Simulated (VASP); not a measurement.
Method: PBE GGA, VASP's PBE PAW potentials (set 64) (plane waves; VASP).

A VASP calculation is set up with these files.

KPOINTS:
```
Automatic mesh
0
Gamma
1 1 1
0 0 0
```

**INCAR**
```
SYSTEM = Ge36S36
PREC = Normal
ENCUT = 400
EDIFF = 1E-5
NELM = 100
ALGO = Fast
LREAL = Auto
LASPH = .TRUE.
ISMEAR = 0
SIGMA = 0.05
GGA = PE
LMAXMIX = 4
LWAVE = .TRUE.
LCHARG = .FALSE.
NELMIN = 4
SYMPREC = 1E-4
IBRION = 2
ISIF = 2
NSW = 20
EDIFFG = -0.03
```

File POSCAR:
```
Ge36S36
1.0
 10.8297408122   0.0000000000   0.0000000000
  0.0000000000  11.0819186470   0.0000000000
  0.0000000000   0.0000000000  13.2304654149
Ge S
36 36
Direct
  0.8722500000   0.0833330000   0.1222970000
  0.1277500000   0.2500000000   0.2110370000
  0.6277500000   0.2500000000   0.2889630000
  0.3722500000   0.0833330000   0.0443700000
  0.8722500000   0.0833330000   0.4556300000
  0.1277500000   0.2500000000   0.5443700000
  0.6277500000   0.2500000000   0.6222970000
  0.3722500000   0.0833330000   0.3777030000
  0.8722500000   0.0833330000   0.7889630000
  0.1277500000   0.2500000000   0.8777030000
  0.6277500000   0.2500000000   0.9556300000
  0.3722500000   0.0833330000   0.7110370000
  0.8722500000   0.4166670000   0.1222970000
  0.1277500000   0.5833330000   0.2110370000
  0.6277500000   0.5833330000   0.2889630000
  0.3722500000   0.4166670000   0.0443700000
  0.8722500000   0.4166670000   0.4556300000
  0.1277500000   0.5833330000   0.5443700000
  0.6277500000   0.5833330000   0.6222970000
  0.3722500000   0.4166670000   0.3777030000
  0.8722500000   0.4166670000   0.7889630000
  0.1277500000   0.5833330000   0.8777030000
  0.6277500000   0.5833330000   0.9556300000
  0.3722500000   0.4166670000   0.7110370000
  0.8722500000   0.7500000000   0.1222970000
  0.1277500000   0.9166670000   0.2110370000
  0.6277500000   0.9166670000   0.2889630000
  0.3722500000   0.7500000000   0.0443700000
  0.8722500000   0.7500000000   0.4556300000
  0.1277500000   0.9166670000   0.5443700000
  0.6277500000   0.9166670000   0.6222970000
  0.3722500000   0.7500000000   0.3777030000
  0.8722500000   0.7500000000   0.7889630000
  0.1277500000   0.9166670000   0.8777030000
  0.6277500000   0.9166670000   0.9556300000
  0.3722500000   0.7500000000   0.7110370000
  0.6548300000   0.0833330000   0.1715970000
  0.3451700000   0.2500000000   0.1617370000
  0.8451700000   0.2500000000   0.0049300000
  0.1548300000   0.0833330000   0.3284030000
  0.6548300000   0.0833330000   0.5049300000
  0.3451700000   0.2500000000   0.4950700000
  0.8451700000   0.2500000000   0.3382630000
  0.1548300000   0.0833330000   0.6617370000
  0.6548300000   0.0833330000   0.8382630000
  0.3451700000   0.2500000000   0.8284030000
  0.8451700000   0.2500000000   0.6715970000
  0.1548300000   0.0833330000   0.9950700000
  0.6548300000   0.4166670000   0.1715970000
  0.3451700000   0.5833330000   0.1617370000
  0.8451700000   0.5833330000   0.0049300000
  0.1548300000   0.4166670000   0.3284030000
  0.6548300000   0.4166670000   0.5049300000
  0.3451700000   0.5833330000   0.4950700000
  0.8451700000   0.5833330000   0.3382630000
  0.1548300000   0.4166670000   0.6617370000
  0.6548300000   0.4166670000   0.8382630000
  0.3451700000   0.5833330000   0.8284030000
  0.8451700000   0.5833330000   0.6715970000
  0.1548300000   0.4166670000   0.9950700000
  0.6548300000   0.7500000000   0.1715970000
  0.3451700000   0.9166670000   0.1617370000
  0.8451700000   0.9166670000   0.0049300000
  0.1548300000   0.7500000000   0.3284030000
  0.6548300000   0.7500000000   0.5049300000
  0.3451700000   0.9166670000   0.4950700000
  0.8451700000   0.9166670000   0.3382630000
  0.1548300000   0.7500000000   0.6617370000
  0.6548300000   0.7500000000   0.8382630000
  0.3451700000   0.9166670000   0.8284030000
  0.8451700000   0.9166670000   0.6715970000
  0.1548300000   0.7500000000   0.9950700000
```

POTCAR, in this order: Ge S (PBE.64 set). Program: vasp_gam.

The run wrote:

### OSZICAR
```
...
DAV:   1    -0.325466509170E+03   -0.90036E-01   -0.40706E+00   472   0.325E+00    0.136E+00
RMM:   2    -0.325486101464E+03   -0.19592E-01   -0.29859E-01   437   0.995E-01    0.317E-01
RMM:   3    -0.325491757628E+03   -0.56562E-02   -0.63234E-02   467   0.453E-01    0.372E-01
RMM:   4    -0.325492639774E+03   -0.88215E-03   -0.10671E-02   495   0.179E-01    0.406E-01
RMM:   5    -0.325494136373E+03   -0.14966E-02   -0.41656E-03   461   0.966E-02    0.484E-01
RMM:   6    -0.325492156423E+03    0.19799E-02   -0.22290E-03   436   0.711E-02    0.371E-01
RMM:   7    -0.325502224753E+03   -0.10068E-01   -0.82012E-02   758   0.327E-01    0.592E-01
RMM:   8    -0.325493168767E+03    0.90560E-02   -0.16202E-02   584   0.149E-01    0.281E-01
RMM:   9    -0.325491743391E+03    0.14254E-02   -0.33592E-03   462   0.803E-02    0.132E-01
RMM:  10    -0.325491512606E+03    0.23078E-03   -0.20360E-03   458   0.625E-02    0.435E-02
RMM:  11    -0.325491556630E+03   -0.44024E-04   -0.15043E-04   435   0.282E-02    0.513E-02
RMM:  12    -0.325491566938E+03   -0.10308E-04   -0.38617E-05   309   0.115E-02    0.517E-02
RMM:  13    -0.325491559789E+03    0.71490E-05   -0.91862E-06   255   0.503E-03
   2 F= -.32549156E+03 E0= -.32549156E+03  d E =-.115081E+00
       N       E                     dE             d eps       ncg     rms          rms(c)
DAV:   1    -0.325499320352E+03   -0.77534E-02   -0.35526E+00   456   0.303E+00    0.128E+00
RMM:   2    -0.325516484107E+03   -0.17164E-01   -0.25638E-01   436   0.929E-01    0.296E-01
RMM:   3    -0.325521351580E+03   -0.48675E-02   -0.54043E-02   467   0.422E-01    0.340E-01
RMM:   4    -0.325521950496E+03   -0.59892E-03   -0.84222E-03   491   0.164E-01    0.357E-01
RMM:   5    -0.325523005825E+03   -0.10553E-02   -0.30435E-03   462   0.859E-02    0.449E-01
RMM:   6    -0.325525350289E+03   -0.23445E-02   -0.48945E-02   650   0.256E-01    0.327E-01
RMM:   7    -0.325524312717E+03    0.10376E-02   -0.64952E-04   437   0.567E-02    0.300E-01
RMM:   8    -0.325521471943E+03    0.28408E-02   -0.60043E-03   587   0.887E-02    0.143E-01
RMM:   9    -0.325521207744E+03    0.26420E-03   -0.58071E-04   463   0.367E-02    0.829E-02
RMM:  10    -0.325521118411E+03    0.89333E-04   -0.36789E-04   454   0.272E-02    0.528E-02
RMM:  11    -0.325521119801E+03   -0.13903E-05   -0.41049E-05   346   0.138E-02
   3 F= -.32552112E+03 E0= -.32552112E+03  d E =-.144641E+00
       N       E                     dE             d eps       ncg     rms          rms(c)
DAV:   1    -0.325521179579E+03   -0.61168E-04   -0.25105E-02   488   0.255E-01    0.105E-01
RMM:   2    -0.325521302681E+03   -0.12310E-03   -0.15532E-03   436   0.742E-02    0.341E-02
RMM:   3    -0.325521330665E+03   -0.27984E-04   -0.27773E-04   454   0.322E-02    0.317E-02
RMM:   4    -0.325521334792E+03   -0.41268E-05   -0.38193E-05   306   0.124E-02
   4 F= -.32552133E+03 E0= -.32552133E+03  d E =-.144856E+00
       N       E                     dE             d eps       ncg     rms          rms(c)
DAV:   1    -0.325527688530E+03   -0.63579E-02   -0.42342E-01   456   0.106E+00    0.434E-01
RMM:   2    -0.325529851902E+03   -0.21634E-02   -0.24555E-02   437   0.299E-01    0.533E-02
RMM:   3    -0.325530385880E+03   -0.53398E-03   -0.52743E-03   476   0.132E-01    0.132E-01
RMM:   4    -0.325530342530E+03    0.43350E-04   -0.50255E-04   446   0.486E-02    0.556E-02
RMM:   5    -0.325530336299E+03    0.62308E-05   -0.13772E-04   439   0.231E-02    0.117E-02
RMM:   6    -0.325530336721E+03   -0.42173E-06   -0.26160E-05   276   0.110E-02
   5 F= -.32553034E+03 E0= -.32553034E+03  d E =-.900193E-02
       N       E                     dE             d eps       ncg     rms          rms(c)
DAV:   1    -0.325525035495E+03    0.53008E-02   -0.38166E+00   440   0.318E+00    0.129E+00
RMM:   2    -0.325544655274E+03   -0.19620E-01   -0.22169E-01   437   0.898E-01    0.159E-01
RMM:   3    -0.325549456498E+03   -0.48012E-02   -0.47213E-02   475   0.395E-01    0.396E-01
RMM:   4    -0.325549062608E+03    0.39389E-03   -0.45119E-03   445   0.146E-01    0.162E-01
RMM:   5    -0.325549028883E+03    0.33725E-04   -0.12178E-03   439   0.689E-02    0.338E-02
RMM:   6    -0.325549040115E+03   -0.11232E-04   -0.26914E-04   467   0.329E-02    0.252E-02
RMM:   7    -0.325549047620E+03   -0.75052E-05   -0.91913E-05   419   0.167E-02
   6 F= -.32554905E+03 E0= -.32554905E+03  d E =-.277128E-01
       N       E                     dE             d eps       ncg     rms          rms(c)
DAV:   1    -0.325455631306E+03    0.93409E-01   -0.15225E+01   436   0.635E+00    0.257E+00
RMM:   2    -0.325533632293E+03   -0.78001E-01   -0.88464E-01   437   0.179E+00    0.313E-01
RMM:   3    -0.325553114745E+03   -0.19482E-01   -0.19040E-01   479   0.791E-01    0.791E-01
RMM:   4    -0.325551389016E+03    0.17257E-02   -0.17459E-02   441   0.289E-01    0.310E-01
RMM:   5    -0.325551344113E+03    0.44903E-04   -0.47814E-03   441   0.137E-01    0.811E-02
RMM:   6    -0.325551386130E+03   -0.42017E-04   -0.11065E-03   466   0.661E-02    0.601E-02
RMM:   7    -0.325551422589E+03   -0.36459E-04   -0.35035E-04   464   0.330E-02    0.327E-02
RMM:   8    -0.325551408160E+03    0.14428E-04   -0.96983E-05   426   0.166E-02    0.130E-02
RMM:   9    -0.325551410840E+03   -0.26797E-05   -0.21294E-05   271   0.860E-03
   7 F= -.32555141E+03 E0= -.32555141E+03  d E =-.300760E-01
       N       E                     dE             d eps       ncg     rms          rms(c)
DAV:   1    -0.325537000926E+03    0.14407E-01   -0.31630E+00   440   0.289E+00    0.121E+00
RMM:   2    -0.325552937287E+03   -0.15936E-01   -0.18060E-01   436   0.816E-01    0.137E-01
RMM:   3    -0.325557064890E+03   -0.41276E-02   -0.40025E-02   481   0.361E-01    0.386E-01
RMM:   4    -0.325556841236E+03    0.22365E-03   -0.39089E-03   449   0.131E-01    0.190E-01
RMM:   5    -0.325556746661E+03    0.94575E-04   -0.15770E-03   437   0.700E-02    0.479E-02
RMM:   6    -0.325556741290E+03    0.53709E-05   -0.23003E-04   451   0.320E-02    0.292E-02
RMM:   7    -0.325556764962E+03   -0.23672E-04   -0.29101E-04   439   0.249E-02    0.363E-02
RMM:   8    -0.325556739103E+03    0.25860E-04   -0.88104E-05   432   0.149E-02    0.843E-03
RMM:   9    -0.325556740419E+03   -0.13165E-05   -0.14402E-05   257   0.632E-03
   8 F= -.32555674E+03 E0= -.32555674E+03  d E =-.354056E-01
       N       E                     dE             d eps       ncg     rms          rms(c)
DAV:   1    -0.325564466474E+03   -0.77274E-02   -0.30545E-01   440   0.902E-01    0.250E-01
RMM:   2    -0.325565651174E+03   -0.11847E-02   -0.13628E-02   436   0.219E-01    0.874E-02
RMM:   3    -0.325566017920E+03   -0.36675E-03   -0.32528E-03   476   0.955E-02    0.813E-02
RMM:   4    -0.325566025383E+03   -0.74626E-05   -0.27859E-04   449   0.340E-02    0.409E-02
RMM:   5    -0.325566036188E+03   -0.10806E-04   -0.10129E-04   439   0.184E-02    0.130E-02
RMM:   6    -0.325566034672E+03    0.15168E-05   -0.16956E-05   257   0.808E-03
   9 F= -.32556603E+03 E0= -.32556603E+03  d E =-.929425E-02
       N       E                     dE             d eps       ncg     rms          rms(c)
DAV:   1    -0.325564974309E+03    0.10619E-02   -0.27530E+00   436   0.271E+00    0.761E-01
RMM:   2    -0.325575718559E+03   -0.10744E-01   -0.12298E-01   436   0.658E-01    0.270E-01
RMM:   3    -0.325579015682E+03   -0.32971E-02   -0.29391E-02   476   0.286E-01    0.249E-01
RMM:   4    -0.325579042411E+03   -0.26729E-04   -0.25134E-03   449   0.102E-01    0.121E-01
RMM:   5    -0.325579118358E+03   -0.75947E-04   -0.89221E-04   439   0.548E-02    0.392E-02
RMM:   6    -0.325579107612E+03    0.10746E-04   -0.17680E-04   453   0.241E-02    0.279E-02
RMM:   7    -0.325579095902E+03    0.11710E-04   -0.18766E-04   449   0.195E-02    0.113E-02
RMM:   8    -0.325579093069E+03    0.28330E-05   -0.25331E-05   270   0.100E-02
  10 F= -.32557909E+03 E0= -.32557909E+03  d E =-.223527E-01
```

**OUTCAR**
```
------------------------ aborting loop because EDIFF is reached ----------------------------------------
  FORCE on cell =-STRESS in cart. coord.  units (eV):
  Direction    XX          YY          ZZ          XY          YZ          ZX
  --------------------------------------------------------------------------------------
  Total       12.4283695     27.4920975      3.7225140     -0.0000000      0.0000000      0.0000000
  in kB       12.5405504     27.7402465      3.7561141     -0.0000000      0.0000000      0.0000000
  external PRESSURE =      14.6789703 kB  Pullay stress =       0.0000000 kB
  volume of cell :     1587.85
      direct lattice vectors                 reciprocal lattice vectors
    10.829740812  0.000000000  0.000000000     0.092338313  0.000000000  0.000000000
     0.000000000 11.081918647  0.000000000     0.000000000  0.090237082  0.000000000
     0.000000000  0.000000000 13.230465415     0.000000000  0.000000000  0.075583131
  FREE ENERGIE OF THE ION-ELECTRON SYSTEM (eV)
  ---------------------------------------------------
  free  energy   TOTEN  =      -325.5790930693 eV

  energy  without entropy=     -325.5790930693  energy(sigma->0) =     -325.57909307

 reached required accuracy - stopping structural energy minimisation
```
(Selected blocks of OUTCAR.)

File CONTCAR:
```
Ge36S36
   1.00000000000000
    10.8297408122000007    0.0000000000000000    0.0000000000000000
     0.0000000000000000   11.0819186470000002    0.0000000000000000
     0.0000000000000000    0.0000000000000000   13.2304654148999994
  Ge              S
    36    36
Direct
     0.8710126907464676    0.0833330000000032    0.1259690750049558
     0.1289873092535324    0.2500000000000000    0.2073649249950448
     0.6289873092535324    0.2500000000000000    0.2926350750049552
     0.3710126907464676    0.0833330000000032    0.0406979249950480
     0.8710126907464676    0.0833330000000032    0.4593020750049520
     0.1289873092535324    0.2500000000000000    0.5406979249950480
     0.6289873092535324    0.2500000000000000    0.6259690750049559
     0.3710126907464676    0.0833330000000032    0.3740309249950441
     0.8710126907464676    0.0833330000000032    0.7926350750049552
     0.1289873092535324    0.2500000000000000    0.8740309249950441
     0.6289873092535324    0.2500000000000000    0.9593020750049520
     0.3710126907464676    0.0833330000000032    0.7073649249950448
     0.8710126907464676    0.4166669999999968    0.1259690750049558
     0.1289873092535324    0.5833330000000032    0.2073649249950448
     0.6289873092535324    0.5833330000000032    0.2926350750049552
     0.3710126907464676    0.4166669999999968    0.0406979249950480
     0.8710126907464676    0.4166669999999968    0.4593020750049520
     0.1289873092535324    0.5833330000000032    0.5406979249950480
     0.6289873092535324    0.5833330000000032    0.6259690750049559
     0.3710126907464676    0.4166669999999968    0.3740309249950441
     0.8710126907464676    0.4166669999999968    0.7926350750049552
     0.1289873092535324    0.5833330000000032    0.8740309249950441
     0.6289873092535324    0.5833330000000032    0.9593020750049520
     0.3710126907464676    0.4166669999999968    0.7073649249950448
     0.8710126907464676    0.7500000000000000    0.1259690750049558
     0.1289873092535324    0.9166669999999968    0.2073649249950448
     0.6289873092535324    0.9166669999999968    0.2926350750049552
     0.3710126907464676    0.7500000000000000    0.0406979249950480
     0.8710126907464676    0.7500000000000000    0.4593020750049520
     0.1289873092535324    0.9166669999999968    0.5406979249950480
     0.6289873092535324    0.9166669999999968    0.6259690750049559
     0.3710126907464676    0.7500000000000000    0.3740309249950441
     0.8710126907464676    0.7500000000000000    0.7926350750049552
     0.1289873092535324    0.9166669999999968    0.8740309249950441
     0.6289873092535324    0.9166669999999968    0.9593020750049520
     0.3710126907464676    0.7500000000000000    0.7073649249950448
     0.6517874632150752    0.0833330000000032    0.1718597301601497
     0.3482125367849249    0.2500000000000000    0.1614742698398510
     0.8482125367849248    0.2500000000000000    0.0051927301601529
     0.1517874632150752    0.0833330000000032    0.3281402698398503
     0.6517874632150752    0.0833330000000032    0.5051927301601530
     0.3482125367849249    0.2500000000000000    0.4948072698398471
     0.8482125367849248    0.2500000000000000    0.3385257301601490
     0.1517874632150752    0.0833330000000032    0.6614742698398509
     0.6517874632150752    0.0833330000000032    0.8385257301601491
     0.3482125367849249    0.2500000000000000    0.8281402698398502
     0.8482125367849248    0.2500000000000000    0.6718597301601498
     0.1517874632150752    0.0833330000000032    0.9948072698398470
     0.6517874632150752    0.4166669999999968    0.1718597301601497
     0.3482125367849249    0.5833330000000032    0.1614742698398510
     0.8482125367849248    0.5833330000000032    0.0051927301601529
     0.1517874632150752    0.4166669999999968    0.3281402698398503
     0.6517874632150752    0.4166669999999968    0.5051927301601530
     0.3482125367849249    0.5833330000000032    0.4948072698398471
     0.8482125367849248    0.5833330000000032    0.3385257301601490
     0.1517874632150752    0.4166669999999968    0.6614742698398509
     0.6517874632150752    0.4166669999999968    0.8385257301601491
     0.3482125367849249    0.5833330000000032    0.8281402698398502
     0.8482125367849248    0.5833330000000032    0.6718597301601498
     0.1517874632150752    0.4166669999999968    0.9948072698398470
     0.6517874632150752    0.7500000000000000    0.1718597301601497
     0.3482125367849249    0.9166669999999968    0.1614742698398510
     0.8482125367849248    0.9166669999999968    0.0051927301601529
     0.1517874632150752    0.7500000000000000    0.3281402698398503
     0.6517874632150752    0.7500000000000000    0.5051927301601530
     0.3482125367849249    0.9166669999999968    0.4948072698398471
     0.8482125367849248    0.9166669999999968    0.3385257301601490
     0.1517874632150752    0.7500000000000000    0.6614742698398509
     0.6517874632150752    0.7500000000000000    0.8385257301601491
     0.3482125367849249    0.9166669999999968    0.8281402698398502
     0.8482125367849248    0.9166669999999968    0.6718597301601498
     0.1517874632150752    0.7500000000000000    0.9948072698398470
```

File OUTCAR:
```
 val. band max:        3.6615500863   @ k =   0.0000   0.0000   0.0000

 cond. band min:       4.8690658588   @ k =   0.0000   0.0000   0.0000


 Fermi energy:         3.9354136704

 k-point     1 :       0.0000    0.0000    0.0000
  band No.  band energies     occupation
      1     -10.6688      2.00000
      2     -10.4025      2.00000
      3     -10.1908      2.00000
      4     -10.1906      2.00000
      5      -9.9503      2.00000
      6      -9.9502      2.00000
      7      -9.8569      2.00000
      8      -9.8568      2.00000
      9      -9.6464      2.00000
     10      -9.6463      2.00000
     11      -9.4845      2.00000
     12      -9.4844      2.00000
     13      -9.4844      2.00000
     14      -9.4843      2.00000
     15      -9.3205      2.00000
     16      -9.3204      2.00000
     17      -9.3083      2.00000
     18      -9.3082      2.00000
     19      -9.3081      2.00000
     20      -9.3080      2.00000
     21      -9.1131      2.00000
     22      -9.0466      2.00000
     23      -9.0465      2.00000
     24      -8.8962      2.00000
     25      -8.8961      2.00000
     26      -8.8961      2.00000
     27      -8.8960      2.00000
     28      -8.7701      2.00000
     29      -8.7700      2.00000
     30      -8.7489      2.00000
     31      -8.7488      2.00000
     32      -8.7488      2.00000
     33      -8.7488      2.00000
     34      -8.6780      2.00000
     35      -8.5896      2.00000
     36      -8.5896      2.00000
     37      -4.9497      2.00000
     38      -4.9497      2.00000
     39      -4.8869      2.00000
     40      -4.8868      2.00000
     41      -4.7045      2.00000
     42      -4.7044      2.00000
     43      -4.7044      2.00000
     44      -4.7043      2.00000
     45      -4.5375      2.00000
     46      -4.5374      2.00000
     47      -4.3089      2.00000
     48      -4.1645      2.00000
     49      -4.1644      2.00000
     50      -4.1644      2.00000
     51      -4.1643      2.00000
...
```

The supercell is sampled at Γ alone, which is coarse: total energies, pressure and levels can be off, energies of defects by several tenths of an eV.

The cell is a supercell, built from a database entry that may be metastable or hypothetical.
